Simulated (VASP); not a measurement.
Consider the following.

```yaml
crystal:
  lattice:
    - [3.63811, 0.00000, 0.00000]
    - [0.00000, 3.63811, 0.00000]
    - [0.00000, 0.00000, 3.63811]
  atoms:
    - { symbol: Cu, position: [0.00000, 0.50000, 0.50000] }
    - { symbol: Cu, position: [0.50000, 0.00000, 0.50000] }
    - { symbol: Cu, position: [0.50000, 0.50000, 0.00000] }
    - { symbol: Au, position: [0.00000, 0.00000, 0.00000] }
```

Computed with AM05 GGA, VASP's PBE PAW potentials (set 64) (plane waves; VASP). Numerical set-up: 520 eV cut-off, 8×8×8 Γ-centred mesh, first-order Methfessel-Paxton smearing of 0.10 eV, potentials Cu Au.

Question: Give the stress tensor in GPa (positive for a compressed cell).

Answer: 
```
11.97   0.00   0.00
 0.00  11.97   0.00
 0.00   0.00  11.97
```
The pressure is its mean diagonal, 11.97 GPa.

The compound is Cu3Au in the L1_2 structure. This cell is one point of a volume scan, at 0.94 of the reference volume.
